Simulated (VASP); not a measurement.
# LuSe (I4/mmm) in VASP: a series of runs

The runs below take LuSe through single point, with PBEsol.

All numbers are computed with VASP 6.6.1; they aren't measurements. Logs are shortened: lines on timing, memory, paths and dates and some standing lists are left out, and cuts for length are marked.

## (1) The cell of the first run

It takes space group I4/mmm (No. 139, tetragonal). Conventional cell: a = 3.742 Å, b = 3.742 Å, c = 5.620 Å, α = 90.00°, β = 90.00°, γ = 90.00°. Lu (site symmetry 4/mmm) has 6 Se at 2.65 to 2.81 Å within 3.5 Å. Se (site symmetry 4/mmm) has 6 Lu at 2.65 to 2.81 Å within 3.5 Å.

## (2) Single point, PBEsol (19.68 Å³/atom)

Input file INCAR:

```
PREC = Accurate ; ENCUT = 520
EDIFF = 1E-7 ; ISMEAR = 0
SIGMA = 0.15 ; LREAL = False
LASPH = True ; NELM = 80
ALGO = Normal ; ISIF = 2
LWAVE = False ; LCHARG = False
GGA = PS ; NBANDS = 22
```

Input file KPOINTS:

```
Automatic mesh
0
Gamma
  16 16 16
```

Input file POSCAR:

```
LuSe
1.0
    0.0000000000      2.6460868776      2.8101442640
    2.6460868776      0.0000000000      2.8101442640
    2.6460868776      2.6460868776      0.0000000000
Lu Se
1 1
Direct
    0.5000000000      0.5000000000      0.5000000000
    0.0000000000      0.0000000000      0.0000000000
```

Potentials or basis: VASP PAW PBE potentials, release 64 (Lu, Se).

Command:

```bash
$ cat potpaw_PBE.64/Lu/POTCAR potpaw_PBE.64/Se/POTCAR > POTCAR
$ mpirun -np 1 vasp_std > vasp.out
```

OUTCAR:

```text
PREC = Accurate
   ENCUT = 520
   EDIFF = 1E-7
   ISMEAR = 0
   LREAL = False
   LASPH = True
   NELM = 80
   ISIF = 2
   GGA = PS

 ion  position               nearest neighbor table
   1  0.500  0.500  0.500-   2 2.65   2 2.65   2 2.65   2 2.65   2 2.81   2 2.81
   2  0.000  0.000  0.000-   1 2.65   1 2.65   1 2.65   1 2.65   1 2.81   1 2.81

  LATTYP: Found a body centered tetragonal cell.
 ALAT       =     3.7421319495
 C/A-ratio  =     1.5018948032

  Lattice vectors:

 A1 = (  -2.6460868776,   0.0000000000,   2.8101442640)
 A2 = (   2.6460868776,   0.0000000000,   2.8101442640)
 A3 = (   0.0000000000,   2.6460868776,  -2.8101442640)

Analysis of symmetry for initial positions (statically):
=====================================================================
 Subroutine PRICEL returns:
 Original cell was already a primitive cell.

 Routine SETGRP: Setting up the symmetry group for a
 body centered tetragonal supercell.

 Subroutine GETGRP returns: Found 16 space group operations
 (whereof 16 operations were pure point group operations)
 out of a pool of 16 trial point group operations.

The static configuration has the point symmetry D_4h.

Analysis of symmetry for dynamics (positions and initial velocities):
=====================================================================
 Subroutine PRICEL returns:
 Original cell was already a primitive cell.

 Routine SETGRP: Setting up the symmetry group for a
 body centered tetragonal supercell.

 Subroutine GETGRP returns: Found 16 space group operations
 (whereof 16 operations were pure point group operations)
 out of a pool of 16 trial point group operations.

The dynamic configuration has the point symmetry D_4h.

 Subroutine INISYM returns: Found 16 space group operations
 (whereof 16 operations are pure point group operations),
 and found     1 'primitive' translations

----------------------------------------------------------------------------------------

                                     Primitive cell

  volume of cell :      39.3520

  direct lattice vectors                    reciprocal lattice vectors
     0.000000000  2.646086878  2.810144264    -0.188958271  0.188958271  0.177926808
     2.646086878  0.000000000  2.810144264     0.188958271 -0.188958271  0.177926808
     2.646086878  2.646086878  0.000000000     0.188958271  0.188958271 -0.177926808

  length of vectors
     3.859881675  3.859881675  3.742131950     0.321042684  0.321042684  0.321042684

  position of ions in fractional coordinates (direct lattice)
     0.500000000  0.500000000  0.500000000
     0.000000000  0.000000000  0.000000000

  ion indices of the primitive-cell ions
   primitive index   ion index
                 1           1
                 2           2

----------------------------------------------------------------------------------------

 KPOINTS: Automatic mesh

Automatic generation of k-mesh.
 Grid dimensions read from file:
 generate k-points for:   16   16   16

 Generating k-lattice:

  Cartesian coordinates                     Fractional coordinates (reciprocal lattice)
    -0.011809892  0.011809892  0.011120426     0.062500000  0.000000000  0.000000000
     0.011809892 -0.011809892  0.011120426     0.000000000  0.062500000  0.000000000
     0.011809892  0.011809892 -0.011120426     0.000000000  0.000000000  0.062500000

  Length of vectors
     0.020065168  0.020065168  0.020065168

  Shift w.r.t. Gamma in fractional coordinates (k-lattice)
     0.000000000  0.000000000  0.000000000

 Subroutine IBZKPT returns following result:
 ===========================================

 Found    349 irreducible k-points:

 Following reciprocal coordinates:
            Coordinates               Weight
  0.000000  0.000000  0.000000      1.000000
  0.062500  0.000000  0.000000      8.000000
  0.125000  0.000000  0.000000      8.000000
  0.187500  0.000000  0.000000      8.000000
  0.250000  0.000000  0.000000      8.000000
  0.312500  0.000000  0.000000      8.000000
[... 16 lines left out ...]
 -0.125000  0.062500  0.000000      8.000000
 -0.062500  0.062500  0.000000      4.000000
 [... further k-points ...]
   k-points           NKPTS =    349   k-points in BZ     NKDIM =    349   number of bands    NBANDS=     22
   number of dos      NEDOS =    301   number of ions     NIONS =      2
   total plane-waves  NPLWV =  25200
   dimension x,y,z NGX =    30 NGY =   30 NGZ =   28
   dimension x,y,z NGXF=    60 NGYF=   60 NGZF=   56
   ions per type =               1   1
   NGX,Y,Z   is equivalent  to a cutoff of  12.92, 12.92, 12.44 a.u.
   NGXF,Y,Z  is equivalent  to a cutoff of  25.84, 25.84, 24.88 a.u.
 SYSTEM =  unknown system
   PREC   = accura    normal or accurate (medium, high low for compatibility)
   ISTART =      0    job   : 0-new  1-cont  2-samecut
   ICHARG =      2    charge: 1-file 2-atom 10-const
   ISPIN  =      1    spin polarized calculation?
   LNONCOLLINEAR =      F non collinear calculations
   LSORBIT =      F    spin-orbit coupling
   LASPH  =      T    aspherical Exc in radial PAW
   ENCUT  =  520.0 eV  38.22 Ry    6.18 a.u.   7.18  7.18  6.96*2*pi/ulx,y,z
   NELM   =     80;   NELMIN=  2; NELMDL= -5     # of ELM steps
   EDIFF  = 0.1E-06   stopping-criterion for ELM
   LREAL  =      F    real-space projection
   EDIFFG = 0.1E-05   stopping-criterion for IOM
   NSW    =      0    number of steps for IOM
   IBRION =     -1    ionic relax: 0-MD 1-quasi-New 2-CG
   NFREE  =      0    steps in history (QN), initial steepest desc. (CG)
   ISIF   =      2    stress and relaxation
   ISYM   =      2    0-nonsym 1-usesym 2-fastsym
   POTIM  = 0.5000    time-step for ionic-motion
   TEBEG  =    0.0;   TEEND  =   0.0 temperature during run
   PSTRESS=    0.0 pullay stress
   NELECT =      31.0000    total number of electrons
   NUPDOWN=      -1.0000    fix difference up-down
   EMIN   =  10.00;   EMAX   =-10.00  energy-range for DOS
   EFERMI =   0.00;   METHOD = LEGACY
   ISMEAR =     0;   SIGMA  =   0.15  broadening in eV -4-tet -1-fermi 0-gaus
   EFERMI_NEDOS =   21; number of points for ismear=-14 and -15
   IALGO  =     38    algorithm
   IMIX   =      4    mixing-type and parameters
     AMIX     =   0.40;   BMIX     =  1.00
     AMIX_MAG =   1.60;   BMIX_MAG =  1.00
  volume/ion in A,a.u.               =      19.68       132.78
  Fermi-wavevector in a.u.,A,eV,Ry     =   1.511958  2.857187 31.103159  2.286018
  Thomas-Fermi vector in A             =   2.621946
   LORBIT       =      0    0 simple, 1 ext, 2 COOP (PROOUT), +10 PAW based schemes
   GGA     = PS    functional components
   LHFCALC =     F    Hartree Fock is set to
   AEXX    =    0.0000 exact exchange contribution
   IVDW    =     0    specifies the selected vdW correction
   LEPSILON=     F    determine dielectric tensor
   LRPA    =     F    only Hartree local field effects (RPA)
 non-spin polarized calculation
 Gauss-broadening in eV      SIGMA  =   0.15
  energy-cutoff  :      520.00
  volume of cell :       39.35
 maximum number of plane-waves:      1073
 NGX is ok and might be reduce to    30
   NGX = 15   NGY = 15   NGZ = 13

 number of electron      30.9999998 magnetization

 Free energy of the ion-electron system (eV)
  ---------------------------------------------------
  ext. energy  EPLUGINS =         0.00000000
  ---------------------------------------------------
  free energy    TOTEN  =       -11.84226536 eV

  energy without entropy =      -11.83236349  energy(sigma->0) =      -11.83731442

 E-fermi :   6.4066     XC(G=0): -11.7402

 val. band max:        6.4027384661   @ k =  -0.1875   0.0625   0.1875
 cond. band min:       6.4092326824   @ k =  -0.2500   0.4375   0.3125
 fundamental gap:      0.0064942162
 Fermi energy:         6.4065783560

 k-point     1 :       0.0000    0.0000    0.0000
  band No.  band energies     occupation
      1     -50.6560      2.00000
      2     -21.3550      2.00000
      3     -21.3550      2.00000
      4     -21.3444      2.00000
      5      -9.8811      2.00000
      6       0.3277      2.00000
[... 14 lines left out ...]
     21       7.9723      0.00000
     22      13.0781      0.00000

 k-point     2 :       0.0625    0.0000    0.0000
  band No.  band energies     occupation
      1     -50.6557      2.00000
      2     -21.3658      2.00000
      3     -21.3551      2.00000
      4     -21.3470      2.00000
      5      -9.8280      2.00000
      6       0.3157      2.00000
[... 14 lines left out ...]
     21       8.2778      0.00000
     22      13.2879      0.00000

 k-point     3 :       0.1250    0.0000    0.0000
  band No.  band energies     occupation
      1     -50.6547      2.00000
      2     -21.3996      2.00000
      3     -21.3557      2.00000
      4     -21.3514      2.00000
      5      -9.6738      2.00000
      6       0.2680      2.00000
[... 14 lines left out ...]
     21       9.0749      0.00000
     22      13.8718      0.00000

 k-point     4 :       0.1875    0.0000    0.0000
  band No.  band energies     occupation
      1     -50.6533      2.00000
      2     -21.4503      2.00000
      3     -21.3572      2.00000
      4     -21.3564      2.00000
      5      -9.4332      2.00000
      6       0.1459      2.00000
[... 14 lines left out ...]
     21      10.0965      0.00000
     22      14.6043      0.00000

 k-point     5 :       0.2500    0.0000    0.0000
  band No.  band energies     occupation
      1     -50.6516      2.00000
      2     -21.5091      2.00000
      3     -21.3638      2.00000
      4     -21.3573      2.00000
      5      -9.1312      2.00000
      6      -0.1683      2.00000
[... 417 lines left out ...]
 k-point    22 :      -0.1875    0.0625    0.0000
  band No.  band energies     occupation
      1     -50.6523      2.00000
      2     -21.4833      2.00000
      3     -21.3655      2.00000
      4     -21.3517      2.00000
      5      -9.2666      2.00000
      6       0.0208      2.00000
[... 14 lines left out ...]
     21      11.0027      0.00000
     22      14.8801      0.00000

 k-point    23 :      -0.1250    0.0625    0.0000
  band No.  band energies     occupation
      1     -50.6539      2.00000
      2     -21.4303      2.00000
      3     -21.3573      2.00000
      4     -21.3519      2.00000
      5      -9.5337      2.00000
      6       0.2122      2.00000
[... 14 lines left out ...]
     21       9.9950      0.00000
     22      14.3268      0.00000

 k-point    24 :      -0.0625    0.0625    0.0000
  band No.  band energies     occupation
      1     -50.6551      2.00000
      2     -21.3894      2.00000
      3     -21.3531      2.00000
      4     -21.3503      2.00000
      5      -9.7273      2.00000
      6       0.2872      2.00000
[... 14 lines left out ...]
     21       9.0040      0.00000
     22      13.6570      0.00000

 [... further k-points ...]
[... 5 lines left out ...]
  --------------------------------------------------------------------------------------
  -------------------------------------------------------------------------------------
  Total        4.1616525      4.1616525     -0.1382980      0.0000000     -0.0000000     -0.0000000
  in kB      169.4375211    169.4375211     -5.6306668      0.0000000     -0.0000000     -0.0000000
  external PRESSURE =     111.0814585 kB  Pullay stress =       0.0000000 kB

 VOLUME and BASIS-vectors are now :
 -----------------------------------------------------------------------------
  energy-cutoff  :      520.00
  volume of cell :       39.35
      direct lattice vectors                 reciprocal lattice vectors
     0.000000000  2.646086878  2.810144264    -0.188958271  0.188958271  0.177926808
     2.646086878  0.000000000  2.810144264     0.188958271 -0.188958271  0.177926808
     2.646086878  2.646086878  0.000000000     0.188958271  0.188958271 -0.177926808

 POSITION                                       TOTAL-FORCE (eV/Angst)
 -----------------------------------------------------------------------------------
      2.64609      2.64609      2.81014        -0.000000      0.000000      0.000000
      0.00000      0.00000      0.00000         0.000000     -0.000000      0.000000
 -----------------------------------------------------------------------------------
    total drift:                                0.000000     -0.000000      0.000000

  FREE ENERGIE OF THE ION-ELECTRON SYSTEM (eV)
  ---------------------------------------------------
  free  energy   TOTEN  =       -11.8422653613 eV

  energy  without entropy=      -11.8323634885  energy(sigma->0) =      -11.83731442
```

Run time: 2.6 min. Hardware: 1 thread of Intel Xeon 6975P-C (Granite Rapids), shared host; peak memory 0.43 GiB.

Results:

- Free energy: -11.8423 eV
- Pressure: 11.1 GPa
- Band gap on the k mesh: zero (an odd number of electrons rules out a gap without spin polarisation)

Levels at points of the mesh, in eV from the Fermi level:
```tsv
k point	band 13	band 14	band 15	band 16	band 17	band 18	band 19	band 20
(0.00, 0.00, 0.00)	-2.89	-2.66	-2.66	-0.77	-0.14	-0.14	0.04	0.88
(0.50, 0.00, 0.00)	-5.82	-5.47	-5.43	1.80	2.87	2.94	3.15	5.66
(0.50, 0.50, 0.00)	-5.83	-3.70	-3.70	-2.76	1.81	2.00	4.20	4.20
(0.50, 0.00, 0.50)	-5.82	-4.04	-4.04	-2.76	1.46	2.35	3.82	4.43
```

Caveat: the stress differs along the axes, from -1 to 17 GPa; the PAW data sets were made with another functional, which shifts forces and pressure a little; spin-orbit coupling is left out, which moves the levels of the heavy elements.

## (3) Single point, PBEsol (19.68 Å³/atom)

Input file INCAR:

```
  PREC = Accurate
  ENCUT = 520
  EDIFF = 1E-6
  ISMEAR = 0
  SIGMA = 0.15
  LREAL = F
  LASPH = T
  NELM = 60
  ALGO = Normal
  ISIF = 2
  LWAVE = F
  LCHARG = T
  GGA = PS
  LELF = T
  LVHAR = T
  NBANDS = 22
```

Input file KPOINTS:

```
regular mesh
0
Gamma
  16 16 16
```

Input file POSCAR:

```
LuSe
1.0
    0.0000000000      2.6817430569      2.7359142667
    2.6817430569      0.0000000000      2.7359142667
    2.6817430569      2.6817430569      0.0000000000
Lu Se
1 1
Direct
    0.5000000000      0.5000000000      0.5000000000
    0.0000000000      0.0000000000      0.0000000000
```

Potentials or basis: VASP PAW PBE potentials, release 64 (Lu, Se).

Command:

```bash
$ cat potpaw_PBE.64/Lu/POTCAR potpaw_PBE.64/Se/POTCAR > POTCAR
$ mpirun -np 1 vasp_std > vasp.out
```

It took 1.9 min on 1 thread of Intel Xeon 6975P-C (Granite Rapids), shared host; peak memory 0.43 GiB.

The run converged. Its results:

| Item | Value |
| --- | --- |
| Free energy | -11.9208 eV |
| Pressure | 10.0 GPa |
| Band gap on the k mesh | zero (an odd number of electrons rules out a gap without spin polarisation) |

Stress tensor (GPa, compression positive):
```
12.08  0.00  0.00
 0.00 12.08  0.00
 0.00  0.00  5.94
```

Levels at points of the mesh, in eV from the Fermi level:
| k point | band 14 | band 15 | band 16 | band 17 | band 18 | band 19 |
| --- | --- | --- | --- | --- | --- | --- |
| (0.00, 0.00, 0.00) | -2.71 | -2.71 | -0.49 | -0.28 | -0.28 | 0.53 |
| (0.50, 0.00, 0.00) | -5.43 | -5.41 | 1.83 | 2.93 | 2.95 | 3.04 |
| (0.50, 0.50, 0.00) | -3.86 | -3.86 | -2.75 | 1.69 | 2.10 | 4.22 |
| (0.50, 0.00, 0.50) | -3.98 | -3.97 | -2.75 | 1.60 | 2.19 | 4.10 |

Caveat: the stress differs along the axes, from 6 to 12 GPa; the PAW data sets were made with another functional, which shifts forces and pressure a little; spin-orbit coupling is left out, which moves the levels of the heavy elements.
